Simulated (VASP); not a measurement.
OSZICAR of a VASP run on TiSe2 (1T layered):

OSZICAR:
```
...
       N       E                     dE             d eps       ncg     rms          rms(c)
DAV:   1    -0.128163995043E+02   -0.20269E+01   -0.42656E+01  1600   0.746E+01    0.109E+01
DAV:   2    -0.123183229568E+02    0.49808E+00   -0.26290E+01  2312   0.403E+01    0.904E+00
DAV:   3    -0.112734191638E+02    0.10449E+01   -0.23031E+01  2312   0.270E+01    0.482E+00
DAV:   4    -0.108939019137E+02    0.37952E+00   -0.23791E+00  1920   0.129E+01    0.776E-01
DAV:   5    -0.109134732874E+02   -0.19571E-01   -0.14873E-01  2096   0.239E+00    0.619E-01
DAV:   6    -0.109240439338E+02   -0.10571E-01   -0.19940E-02  2648   0.599E-01    0.445E-01
DAV:   7    -0.109278202108E+02   -0.37763E-02   -0.54460E-03  2104   0.476E-01    0.146E-01
DAV:   8    -0.109290065946E+02   -0.11864E-02   -0.46269E-03  2416   0.292E-01    0.977E-02
DAV:   9    -0.109290366986E+02   -0.30104E-04   -0.50881E-04  2032   0.156E-01    0.125E-02
DAV:  10    -0.109290440444E+02   -0.73458E-05   -0.35096E-05  2136   0.534E-02    0.774E-03
DAV:  11    -0.109290442733E+02   -0.22888E-06   -0.76042E-06  2176   0.160E-02
   3 F= -.10929044E+02 E0= -.10928907E+02  d E =-.243661E+00
       N       E                     dE             d eps       ncg     rms          rms(c)
DAV:   1    -0.109971614532E+02   -0.68117E-01   -0.24104E+00  1648   0.182E+01    0.158E+00
DAV:   2    -0.109857369981E+02    0.11424E-01   -0.43916E-01  1640   0.615E+00    0.104E+00
DAV:   3    -0.109667770844E+02    0.18960E-01   -0.24338E-01  2320   0.286E+00    0.818E-01
DAV:   4    -0.109576660730E+02    0.91110E-02   -0.52847E-02  2208   0.204E+00    0.195E-01
DAV:   5    -0.109578759318E+02   -0.20986E-03   -0.28354E-03  1976   0.437E-01    0.129E-01
DAV:   6    -0.109580050181E+02   -0.12909E-03   -0.80049E-04  2520   0.196E-01    0.479E-02
DAV:   7    -0.109580164699E+02   -0.11452E-04   -0.47538E-05  1816   0.457E-02    0.265E-02
DAV:   8    -0.109580195721E+02   -0.31022E-05   -0.21846E-05  2024   0.439E-02    0.296E-03
DAV:   9    -0.109580193521E+02    0.22002E-06   -0.45230E-07   840   0.745E-03
   4 F= -.10958019E+02 E0= -.10957748E+02  d E =-.289751E-01
       N       E                     dE             d eps       ncg     rms          rms(c)
DAV:   1    -0.110072596597E+02   -0.49240E-01   -0.26172E+00  1624   0.189E+01    0.162E+00
DAV:   2    -0.109957387180E+02    0.11521E-01   -0.43476E-01  1600   0.623E+00    0.107E+00
DAV:   3    -0.109765608710E+02    0.19178E-01   -0.25079E-01  2352   0.293E+00    0.881E-01
DAV:   4    -0.109663644384E+02    0.10196E-01   -0.56685E-02  2224   0.213E+00    0.194E-01
DAV:   5    -0.109666112529E+02   -0.24681E-03   -0.30250E-03  1984   0.439E-01    0.133E-01
DAV:   6    -0.109667564832E+02   -0.14523E-03   -0.84857E-04  2576   0.201E-01    0.506E-02
DAV:   7    -0.109667674575E+02   -0.10974E-04   -0.49693E-05  1816   0.473E-02    0.274E-02
DAV:   8    -0.109667699468E+02   -0.24893E-05   -0.21410E-05  2032   0.437E-02    0.284E-03
DAV:   9    -0.109667698796E+02    0.67198E-07   -0.43679E-07   840   0.745E-03
   5 F= -.10966770E+02 E0= -.10966510E+02  d E =-.377256E-01
       N       E                     dE             d eps       ncg     rms          rms(c)
DAV:   1    -0.109669107979E+02   -0.14085E-03   -0.74354E-03  1600   0.101E+00    0.838E-02
DAV:   2    -0.109668646516E+02    0.46146E-04   -0.99873E-04  1600   0.306E-01    0.516E-02
DAV:   3    -0.109668299414E+02    0.34710E-04   -0.64275E-04  2384   0.146E-01    0.497E-02
DAV:   4    -0.109667991117E+02    0.30830E-04   -0.17498E-04  2288   0.115E-01    0.995E-03
DAV:   5    -0.109667995667E+02   -0.45502E-06   -0.77381E-06  1968   0.215E-02
   6 F= -.10966800E+02 E0= -.10966532E+02  d E =-.377553E-01
       N       E                     dE             d eps       ncg     rms          rms(c)
DAV:   1    -0.109759270575E+02   -0.91279E-02   -0.37058E-01  1616   0.581E+00    0.630E-01
DAV:   2    -0.109856067627E+02   -0.96797E-02   -0.21512E-01  2224   0.319E+00    0.936E-01
DAV:   3    -0.109709163712E+02    0.14690E-01   -0.10639E-01  2232   0.199E+00    0.201E-01
DAV:   4    -0.109702078794E+02    0.70849E-03   -0.35434E-03  1832   0.461E-01    0.564E-02
DAV:   5    -0.109702198072E+02   -0.11928E-04   -0.25098E-04  2352   0.110E-01    0.303E-02
DAV:   6    -0.109702216966E+02   -0.18894E-05   -0.35092E-05  2360   0.409E-02    0.136E-02
DAV:   7    -0.109702235532E+02   -0.18566E-05   -0.47101E-06  1888   0.180E-02    0.558E-03
DAV:   8    -0.109702240765E+02   -0.52333E-06   -0.10173E-06   840   0.911E-03
   7 F= -.10970224E+02 E0= -.10969927E+02  d E =-.342451E-02
       N       E                     dE             d eps       ncg     rms          rms(c)
DAV:   1    -0.110272083631E+02   -0.56985E-01   -0.33194E+00  1608   0.173E+01    0.188E+00
DAV:   2    -0.110923904041E+02   -0.65182E-01   -0.18356E+00  2232   0.954E+00    0.235E+00
DAV:   3    -0.109818439666E+02    0.11055E+00   -0.73920E-01  2216   0.542E+00    0.524E-01
DAV:   4    -0.109767523926E+02    0.50916E-02   -0.21929E-02  1776   0.109E+00    0.168E-01
DAV:   5    -0.109767681624E+02   -0.15770E-04   -0.32500E-03  2472   0.360E-01    0.106E-01
DAV:   6    -0.109767530837E+02    0.15079E-04   -0.90159E-04  2088   0.217E-01    0.310E-02
DAV:   7    -0.109767654458E+02   -0.12362E-04   -0.27081E-04  2552   0.979E-02    0.292E-02
DAV:   8    -0.109767593846E+02    0.60612E-05   -0.61182E-05  2072   0.569E-02    0.416E-03
DAV:   9    -0.109767592547E+02    0.12987E-06   -0.16243E-06  1040   0.103E-02
   8 F= -.10976759E+02 E0= -.10976574E+02  d E =-.995969E-02
       N       E                     dE             d eps       ncg     rms          rms(c)
DAV:   1    -0.111704137015E+02   -0.19365E+00   -0.13105E+01  1608   0.341E+01    0.381E+00
DAV:   2    -0.113824912194E+02   -0.21208E+00   -0.73627E+00  2264   0.195E+01    0.414E+00
DAV:   3    -0.109928302216E+02    0.38966E+00   -0.22819E+00  2208   0.100E+01    0.951E-01
DAV:   4    -0.109755830078E+02    0.17247E-01   -0.84925E-02  1688   0.178E+00    0.422E-01
DAV:   5    -0.109741293361E+02    0.14537E-02   -0.32514E-02  2424   0.115E+00    0.241E-01
DAV:   6    -0.109738599191E+02    0.26942E-03   -0.66933E-03  2064   0.605E-01    0.663E-02
DAV:   7    -0.109739002091E+02   -0.40290E-04   -0.16107E-03  2408   0.254E-01    0.584E-02
DAV:   8    -0.109738654632E+02    0.34746E-04   -0.34036E-04  2104   0.134E-01    0.872E-03
DAV:   9    -0.109738675907E+02   -0.21275E-05   -0.13556E-05  2072   0.265E-02    0.549E-03
DAV:  10    -0.109738667625E+02    0.82821E-06   -0.12443E-06   912   0.108E-02
   9 F= -.10973867E+02 E0= -.10973851E+02  d E =-.706720E-02
       N       E                     dE             d eps       ncg     rms          rms(c)
DAV:   1    -0.110483973229E+02   -0.74530E-01   -0.48017E+00  1616   0.205E+01    0.204E+00
DAV:   2    -0.110974900621E+02   -0.49093E-01   -0.21078E+00  2136   0.969E+00    0.269E+00
DAV:   3    -0.109896890469E+02    0.10780E+00   -0.11689E+00  2232   0.653E+00    0.793E-01
DAV:   4    -0.109781236179E+02    0.11565E-01   -0.71607E-02  1984   0.196E+00    0.219E-01
DAV:   5    -0.109781502927E+02   -0.26675E-04   -0.34080E-03  1808   0.459E-01    0.103E-01
DAV:   6    -0.109781787182E+02   -0.28425E-04   -0.57316E-04  2696   0.137E-01    0.773E-02
DAV:   7    -0.109781692439E+02    0.94743E-05   -0.10237E-04  1936   0.843E-02    0.317E-02
DAV:   8    -0.109781658404E+02    0.34034E-05   -0.31715E-05  2088   0.476E-02    0.883E-03
DAV:   9    -0.109781651959E+02    0.64447E-06   -0.13935E-06   880   0.978E-03
  10 F= -.10978165E+02 E0= -.10978171E+02  d E =-.113656E-01
       N       E                     dE             d eps       ncg     rms          rms(c)
DAV:   1    -0.109973303952E+02   -0.19165E-01   -0.41844E-01  1680   0.747E+00    0.112E+00
DAV:   2    -0.110153704984E+02   -0.18040E-01   -0.58885E-01  2152   0.561E+00    0.133E+00
DAV:   3    -0.109809709316E+02    0.34400E-01   -0.26562E-01  2216   0.313E+00    0.255E-01
DAV:   4    -0.109798888040E+02    0.10821E-02   -0.89350E-03  1912   0.788E-01    0.745E-02
DAV:   5    -0.109799951000E+02   -0.10630E-03   -0.68529E-04  2104   0.165E-01    0.547E-02
DAV:   6    -0.109800431116E+02   -0.48012E-04   -0.16486E-04  2568   0.738E-02    0.295E-02
DAV:   7    -0.109800651790E+02   -0.22067E-04   -0.31890E-05  2248   0.392E-02    0.857E-03
DAV:   8    -0.109800654817E+02   -0.30267E-06   -0.13607E-05  2080   0.176E-02    0.691E-03
DAV:   9    -0.109800669636E+02   -0.14819E-05   -0.12440E-06   888   0.917E-03    0.669E-04
DAV:  10    -0.109800670515E+02   -0.87911E-07   -0.13997E-07   856   0.308E-03
  11 F= -.10980067E+02 E0= -.10980086E+02  d E =-.190186E-02
       N       E                     dE             d eps       ncg     rms          rms(c)
DAV:   1    -0.110041121337E+02   -0.24045E-01   -0.56638E-01  1672   0.866E+00    0.130E+00
DAV:   2    -0.110270374255E+02   -0.22925E-01   -0.78505E-01  2160   0.647E+00    0.151E+00
DAV:   3    -0.109821525976E+02    0.44885E-01   -0.34865E-01  2216   0.357E+00    0.299E-01
DAV:   4    -0.109806639455E+02    0.14887E-02   -0.12255E-02  1912   0.924E-01    0.869E-02
DAV:   5    -0.109808104897E+02   -0.14654E-03   -0.94374E-04  2080   0.195E-01    0.624E-02
DAV:   6    -0.109808729642E+02   -0.62474E-04   -0.22455E-04  2600   0.835E-02    0.348E-02
DAV:   7    -0.109809028487E+02   -0.29885E-04   -0.44219E-05  2256   0.474E-02    0.909E-03
DAV:   8    -0.109809031320E+02   -0.28323E-06   -0.17792E-05  2152   0.204E-02    0.814E-03
DAV:   9    -0.109809048915E+02   -0.17595E-05   -0.18462E-06  1208   0.110E-02    0.642E-04
DAV:  10    -0.109809049592E+02   -0.67706E-07   -0.16010E-07   840   0.286E-03
  12 F= -.10980905E+02 E0= -.10980905E+02  d E =-.273976E-02
```

**Question.** Which electronic solver shows in the log?

**Answer.** It is blocked Davidson (ALGO = Normal, or the opening steps of other solvers). The INCAR had ALGO = Normal.

**Question.** Can the final energy be trusted as converged?

**Answer.** Not yet: the relaxation converged, but its final energy should be recomputed in the relaxed cell. It stopped with EDIFF = 1E-6, NELM = 100, NSW = 60 and EDIFFG = -0.02 after 12 ionic steps (vdW-DF2, plane waves, VASP's PBE PAW potentials (set 64)). Energy and stress use the plane-wave basis of the starting cell, and the cell grew from 63 to 74 Å³, so the effective cutoff fell along the way. A fresh run from the final structure resets the basis.

The compound is TiSe2 in the 1T layered structure. This run relaxes it. Symmetry was kept, so distortions that lower it aren't found.
